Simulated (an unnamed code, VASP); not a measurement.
# Cross-check of SiC between VASP and the unnamed code

Aim: how closely do two programs agree when they are given the same cell, functional and k mesh? The cell is taken from a series of runs on this material, whose earlier steps may have relaxed, scaled, displaced or heated it; both programs get it as it stands.

Program: the unnamed code. Level of theory: plane waves, with VASP 6.6.1 beside it; HSE06. Results are calculated unless marked as measured.

### Step 1. The starting structure

Symmetry: P6_3mc, No. 186, hexagonal system. The conventional cell has a = 3.045 Å, b = 3.045 Å, c = 5.059 Å, α = 90.00°, β = 90.00°, γ = 120.00°. Nearest to Si lie 4 C at 1.87 to 1.89 Å. Nearest to C lie 4 Si at 1.87 to 1.89 Å. Farther neighbours are not listed.

Coordinates:

```cif
data_structure
_symmetry_space_group_name_H-M 'P 1'
_symmetry_Int_Tables_number 1
_cell_length_a 3.0451
_cell_length_b 3.0451
_cell_length_c 5.0587
_cell_angle_alpha 90.000
_cell_angle_beta 90.000
_cell_angle_gamma 120.000
_cell_volume 40.62
loop_
_atom_site_label
_atom_site_type_symbol
_atom_site_fract_x
_atom_site_fract_y
_atom_site_fract_z
_atom_site_occupancy
Si1 Si 0.33333 0.66667 0.00019 1
Si2 Si 0.66667 0.33333 0.50019 1
C3 C 0.66667 0.33333 0.12582 1
C4 C 0.33333 0.66667 0.62582 1
```

### Step 2. The unnamed code: single point, HSE06

The unnamed code runs on its PAW soft_1 files.

A single point takes one fixed geometry, so differences don't come from the geometry; what else differs is listed under the comparison.

input.yaml

```yaml
crystal:
  lattice:
    - [3.04514793, 0.0, 0.0]
    - [-1.522573965, 2.6371754657, 0.0]
    - [0.0, 0.0, 5.0586552334]
  atoms:
    - { symbol: Si, position: [0.3333333333, 0.6666666667, 0.0001906038] }
    - { symbol: Si, position: [0.6666666667, 0.3333333333, 0.5001906038] }
    - { symbol: C, position: [0.6666666667, 0.3333333333, 0.1258162962] }
    - { symbol: C, position: [0.3333333333, 0.6666666667, 0.6258162962] }
kpoints:
  mp_grid: { grid: [7, 7, 4] }
scf:
  occupations: { method: fermi_dirac, width: 0.02 }
hamiltonian:
  xc: hse06
  pseudopotentials: { kind: paw, paw: { folder: soft_1 } }
basis:
  ecutwfc: 600
output:
  forces: true
  stress: true
```

Run with:

```console
$ dft run input.yaml --threads 8 --pin off --max-ram 18432MiB --backend cpu --events-out ev --progress --plain --runs-dir out
```

Numbers of over 12 decimals in the logs are rounded to 6 here.

What it wrote:

```text
Warning: output.stress: scf.convergence.dr2_threshold = 1e-7 eV (the SCF's general default) is looser than the 4e-10 eV advised for a printed stress (1e-10 eV for each atom of the cell: 4). What an SCF threshold leaves in a stress goes as its square root, and in the free energy as the threshold itself, and one threshold admits the most on a small cell: [figures from the program's tests cut] Set scf.convergence.dr2_threshold to 4e-10 eV or tighter. The threshold is an SCF's pass mark: one that does not reach it within its budget of iterations ends unconverged, or closes short of it on a stop that the run arms, and scf.convergence.dr2_threshold's page says what that costs each kind of run
Warning: output.stress: scf.exx.energy_threshold = 1e-6 eV is looser than the 4e-8 eV advised for a stress under a hybrid functional (1e-8 eV for each atom of the cell: 4). Every SCF of the exchange loop can meet its threshold on dr2 while the loop round them stops early: no threshold on dr2 bounds what that leaves in the stress. Set scf.exx.energy_threshold to 4e-8 eV or tighter. The threshold is the loop's pass mark: a loop that does not reach it within its budget of cycles ends unconverged, and scf.exx.energy_threshold's page has the law
Engine: dft, aarch64-unknown-linux-gnu
Pseudopotentials: kind: paw
Pseudopotential: Si, paw, valence charge 4, recommended cutoff 420 eV (normal), soft_1/Si.paw
Pseudopotential: C, paw, valence charge 4, recommended cutoff 420 eV (normal), soft_1/C.paw
Functional definition: HSE06
  parameter a = 0.25
  parameter omega = 0.11/bohr
  exchange = pbe_x - a*pbe_x_sr(omega) + a*exact_x_sr(omega)
  correlation = pbe_c
Crystal: 4 atoms, lattice volume = 40.624 Å³
Basis set: ecut = 600 eV, 1317 PW (Γ), exchange–correlation on 50×50×90 points (8 copies of the dense FFT grid, shifted against one another)
Bands: 12, of which v1, the nominal top of the filled ones, is band 8 counted from 1 (7 counted from 0)
Symmetry: 12 space group operations
Space group: P63mc (ITA 186), of the structure as read, at distance tolerance 3.4e-5 Å
k-points: 24 of 196 (time reversal used)
Non-local potential: Si, projectors of the file, l = 0: 2, l = 1: 2, l = 2: 1
Non-local potential: C, projectors of the file, l = 0: 2, l = 1: 2, l = 2: 1
PAW form: soft (Blöchl's): semilocal exchange-correlation on the pseudo side does not see the compensation charge
PAW frozen core: Si, regenerated for the run's functional, and the local potential with it (the file was generated under x = pbe(κ = 0.804, μ = 0.219515), c = pbe(β = 0.066725))
PAW frozen core: C, regenerated for the run's functional, and the local potential with it (the file was generated under x = pbe(κ = 0.804, μ = 0.219515), c = pbe(β = 0.066725))
PAW one-centre angular grid: Si, 110 points (default); XC on 64 Gauss nodes
PAW one-centre angular grid: C, 110 points (default); XC on 64 Gauss nodes
Initial density: superposition of atomic densities (chi_scale 0.1, normalization cell, long waves kept (reshape's long-wave potential 0.00 eV rms))
Initial wavefunctions: pseudopotential atomic-orbital guess
Functional: x = pbe(κ = 0.804, μ = 0.219515), c = pbe(β = 0.066725), warm-up for x = pbe(κ = 0.804, μ = 0.219515) + 0.25 (exact − pbe) at short range (hse, ω = 0.207870 Å⁻¹), c = pbe(β = 0.066725); HSE06 as pw.x's `hse` composes it (authors' and Libxc's form: `xc: wpbeh`)
SCF iter   1: F=—  HF=-1777.390047 eV  |F-HF|=—  |Δ(HF+E_count)|=         —  Δρ=1.43e-1  dr2=1.00e1  ethr=1.00e-1  ⟨swp⟩=4.7  Hψ=1080  notcnv=0
preconditioner: auto → none  [insulator: Δε(μ)=4.575 eV  Ē_g=12.939 eV  σ=0.020 eV  W_gap=1.00  n_scr=2 (ndim 8)  ℏωp=23.3 eV  f_vac=0.000  D(μ)=0.00/eV (n_scr^D=0)]
iter 2 solved again at ethr=3.55e-3 eV; its pass at ethr=6.26e-2 eV (dr2=5.68e-1 eV) is discarded
SCF iter   2: F=—  HF=-1774.416517 eV  |F-HF|=—  |Δ(HF+E_count)|=    2.97e0  Δρ=4.92e-2  dr2=5.86e-1  ethr=3.55e-3  ⟨swp⟩=3.3  Hψ=1439  notcnv=0  defer=2
SCF iter   3: F=—  HF=-1774.266740 eV  |F-HF|=—  |Δ(HF+E_count)|=   1.50e-1  Δρ=2.01e-2  dr2=8.02e-2  ethr=3.55e-3  ⟨swp⟩=3.0  Hψ=624  notcnv=0  defer=3
SCF iter   4: F=—  HF=-1774.271645 eV  |F-HF|=—  |Δ(HF+E_count)|=   4.91e-3  Δρ=3.93e-3  dr2=7.28e-3  ethr=5.01e-4  ⟨swp⟩=4.3  Hψ=775  notcnv=0  defer=2
SCF iter   5: F=-1774.269305 eV  HF=-1774.269319 eV  |F-HF|=1.45e-5  |Δ(HF+E_count)|=   2.33e-3  Δρ=3.14e-4  dr2=3.15e-5  ethr=4.55e-5  ⟨swp⟩=3.8  Hψ=786  notcnv=0  defer=7
SCF 1 stopped early in 5 iterations: F = -1774.269305 eV  dr2 = 3.15e-5
  greatest PAW one-centre occupation: 0.650 electrons in one spin orbital (limit 2), on the C atom at site 3 (counted from 0), in its partial waves of l = 0
Initial density: handed on by an earlier stage of this run
Initial wavefunctions: those handed on with the density
Functional: x = pbe(κ = 0.804, μ = 0.219515) + 0.25 (exact − pbe) at short range (hse, ω = 0.207870 Å⁻¹), c = pbe(β = 0.066725); HSE06 as pw.x's `hse` composes it (authors' and Libxc's form: `xc: wpbeh`)
Exchange kernel: α = 0.2500, screened, ω = 0.2079 Å⁻¹, Wigner–Seitz truncation, v(0) = 1045.7261 eV·Å³, q-mesh 7×7×4, nearest image of the exchange supercell L = 20.23 Å, pair-density grid 18×18×30, without the augmentation charges, whose exchange is taken in its separable form by FFT convolution over the k-point mesh (sized by the pseudopotential files, 24×24×45 at the most), smooth part of the exact exchange by density-matrix convolution
Frozen-core exchange: fock
SCF iter   1: F=—  HF=-1775.566309 eV  |F-HF|=—  |Δ(HF+E_count)|=         —  Δρ=5.70e-3  dr2=7.89e-3  ethr=1.97e-6  ⟨swp⟩=9.2  Hψ=1663  notcnv=0
preconditioner: auto → none  [insulator: Δε(μ)=3.344 eV  Ē_g=13.840 eV  σ=0.020 eV  W_gap=1.00  n_scr=2 (ndim 8)  ℏωp=23.3 eV  f_vac=0.000  D(μ)=0.00/eV (n_scr^D=0)]
SCF iter   2: F=—  HF=-1775.564786 eV  |F-HF|=—  |Δ(HF+E_count)|=   1.52e-3  Δρ=3.92e-3  dr2=6.49e-3  ethr=1.97e-6  ⟨swp⟩=4.0  Hψ=1044  notcnv=0
SCF iter   3: F=—  HF=-1775.562619 eV  |F-HF|=—  |Δ(HF+E_count)|=   2.17e-3  Δρ=4.48e-4  dr2=4.38e-4  ethr=1.97e-6  ⟨swp⟩=4.0  Hψ=1027  notcnv=0
SCF iter   4: F=—  HF=-1775.567403 eV  |F-HF|=—  |Δ(HF+E_count)|=   4.78e-3  Δρ=6.32e-4  dr2=1.70e-4  ethr=1.42e-7  ⟨swp⟩=5.0  Hψ=1166  notcnv=0
SCF iter   5: F=—  HF=-1775.567347 eV  |F-HF|=—  |Δ(HF+E_count)|=   5.54e-5  Δρ=1.72e-4  dr2=1.80e-5  ethr=1.42e-7  ⟨swp⟩=4.0  Hψ=726  notcnv=0
SCF iter   6: F=—  HF=-1775.567342 eV  |F-HF|=—  |Δ(HF+E_count)|=   5.18e-6  Δρ=2.23e-5  dr2=5.98e-6  ethr=8.63e-8  ⟨swp⟩=3.0  Hψ=573  notcnv=0
SCF iter   7: F=-1775.567399 eV  HF=-1775.567401 eV  |F-HF|=1.03e-6  |Δ(HF+E_count)|=   5.86e-5  Δρ=6.97e-5  dr2=1.81e-6  ethr=1.23e-9  ⟨swp⟩=5.1  Hψ=1243  notcnv=0  defer=2
SCF 2 stopped early in 7 iterations: F = -1775.567399 eV  dr2 = 1.81e-6
  Residual-converged pass: ⟨swp⟩=3.0  Hψ=575  notcnv=0  max |occ|·‖R‖ = 6.6e-6 eV (tolerance 6.7e-6 eV)  dr2=1.81e-6  dr2_onsite=1.56e-8  max |Δocc| = 0.0e0
hybrid outer 1: dexx = +5.248e-3 eV, tail = 6.18e-6 eV
Exchange kernel: α = 0.2500, screened, ω = 0.2079 Å⁻¹, Wigner–Seitz truncation, v(0) = 1045.7261 eV·Å³, q-mesh 7×7×4, nearest image of the exchange supercell L = 20.23 Å, pair-density grid 18×18×30, without the augmentation charges, whose exchange is taken in its separable form by FFT convolution over the k-point mesh (sized by the pseudopotential files, 24×24×45 at the most), smooth part of the exact exchange by density-matrix convolution
Frozen-core exchange: fock
SCF iter   1: F=—  HF=-1775.567375 eV  |F-HF|=—  |Δ(HF+E_count)|=         —  Δρ=1.31e-5  dr2=3.27e-8  ethr=1.93e-7  ⟨swp⟩=5.1  Hψ=695  notcnv=0
preconditioner: auto → none  [insulator: Δε(μ)=3.373 eV  Ē_g=13.848 eV  σ=0.020 eV  W_gap=1.00  n_scr=2 (ndim 8)  ℏωp=23.3 eV  f_vac=0.000  D(μ)=0.00/eV (n_scr^D=0)]
SCF iter   2: F=—  HF=-1775.567375 eV  |F-HF|=—  |Δ(HF+E_count)|=   1.20e-7  Δρ=8.82e-6  dr2=2.81e-8  ethr=1.57e-10  ⟨swp⟩=4.5  Hψ=989  notcnv=0  defer=4
SCF iter   3: F=-1775.567375 eV  HF=-1775.567375 eV  |F-HF|=5.62e-10  |Δ(HF+E_count)|=   8.28e-9  Δρ=2.39e-6  dr2=6.22e-10  ethr=1.57e-10  ⟨swp⟩=3.0  Hψ=608  notcnv=0  defer=1
SCF 3 converged in 3 iterations: F = -1775.567375 eV  dr2 = 6.22e-10
  Residual-converged pass: ⟨swp⟩=4.0  Hψ=739  notcnv=0  max |occ|·‖R‖ = 6.1e-7 eV (tolerance 6.3e-7 eV)  dr2=6.27e-10  dr2_onsite=5.07e-11  max |Δocc| = 0.0e0
hybrid outer 2: dexx = +7.280e-8 eV, tail = 1.73e-9 eV, Δε = 1.22e-3 eV (about 3.12e-5 eV left of the loop's levels), ΔF = 1.29e-4 eV/Å (tail 6.63e-5)
hybrid SCF converged: 2 outer / 10 inner (+5 warm-up), last move |dexx| = 7.28e-8 eV, tail = 1.73e-9 eV
Stability not checked: this state was not tested for a lower state beside it, because the functional holds exact exchange (a hybrid, or Hartree-Fock), whose exchange loop this test does not read (fock_operator; see scf.lower_state_search)
Free energy (F): -1775.567375 eV
Frozen-core exchange: fock
Harris-Foulkes:  -1775.567375 eV  (|F-HF|=5.62e-10)
Internal energy: -1775.567375 eV  (E = F + TS)
E sigma→0 (E₀):  -1775.567375 eV
Fermi energy:    10.984600 eV
--- Per-component energies (eV) ---
  E_band       = 41.181194
  E_kinetic    = 269.050218
  E_local      = -188.619406  (includes V_loc(G=0)·N_el)
  E_nonlocal   = 88.594966
  E_hartree    = 64.335267
  E_xc         = -172.372237
  E_vxc        = -176.525125  (∫ρ·V_xc dr)
  E_exx        = -30.591861  (= α·E_x^exact, valence–valence)
  E_paw        = -1233.479489  (= ΣΔE_a)
  E_vpaw       = -18.806229  (= ΣTr[D̂ρ^β])
  E_aug_tail   = 0.000025  (compensation charges beyond the density's cutoff)
  E_ewald      = -572.332192
  E_core_change = -0.152669  (= ΣΔE_core)
  E_smearing   = -0.000000  (= −TS)
  E_closure    = 0.000003  (closes the sum)
  Σ components = -1775.567375   (vs F -1775.567375, Δ=0.00e0)
--- Forces (eV/Å), atoms counted from 1 ---
  atom   1  Si    -0.00000000     0.00000000     0.02953967
  atom   2  Si    -0.00000000    -0.00000000     0.02953967
  atom   3  C      0.00000000    -0.00000000    -0.02954003
  atom   4  C     -0.00000000     0.00000000    -0.02954003
  max |Σ_I F_I| component: 7.36e-7 eV/Å
--- Stress (GPa, compression-positive) ---
        5.347868       0.000000      -0.000000
       -0.000000       5.347868       0.000000
        0.000000       0.000000      -1.527082
  P = ⅓ Tr σ = 3.0562 GPa (30.562 kbar)
--- Band table (eV; the first three rows and the last of 24) ---
  k-point 0: bands = ["-8.0451", "-4.2232", "-0.4122", "7.9017", "7.9017", "9.0632", "9.3090", "9.3090", "15.6032", "16.7014"]
  k-point 1: bands = ["-7.7163", "-5.2982", "1.2194", "7.4001", "8.0814", "8.0814", "9.0723", "9.0723", "15.8879", "17.5152"]
  k-point 2: bands = ["-6.7548", "-6.7548", "4.2537", "4.2537", "8.5486", "8.5486", "8.5486", "8.5486", "16.6990", "16.6990"]
  k-point 23: bands = ["-3.0757", "-3.0757", "0.9209", "0.9209", "3.4932", "3.4932", "7.1732", "7.1732", "15.2215", "15.2215"]
  guard bands above this table: 2 of the run's 12 bands. The solve was not asked for them (output.publish_guard_bands: true or output.eigenvalues: true publishes all)
```

Together with a second run for the bands (not shown), it took 3.5 min on 8 threads of Arm Neoverse V1, shared host.

Reading the cycles: dr2 is the Hartree energy of the density residual (eV), the measure of convergence; HF is the Harris–Foulkes estimate of the energy, which meets the free energy F at convergence.

The run ends at a pressure of 3.06 GPa, with forces up to 0.030 eV/Å.

(Continued in part 2 of 2.)

[Lines on the potential files, build, host, timing and source positions are cut from VASP's logs without a mark.]

[Logs are printed without paths, hosts, clocks, repeated set-up lines and the standing remarks that a program may print on its own settings, such as how far it seeks lower states.]

[Hosts, paths, dates, database ids (printed as entryN), source tags and the programs' standing remarks are cut or masked in the printed files.]

[VASP runs that did not converge can be left out without a line of their own.]
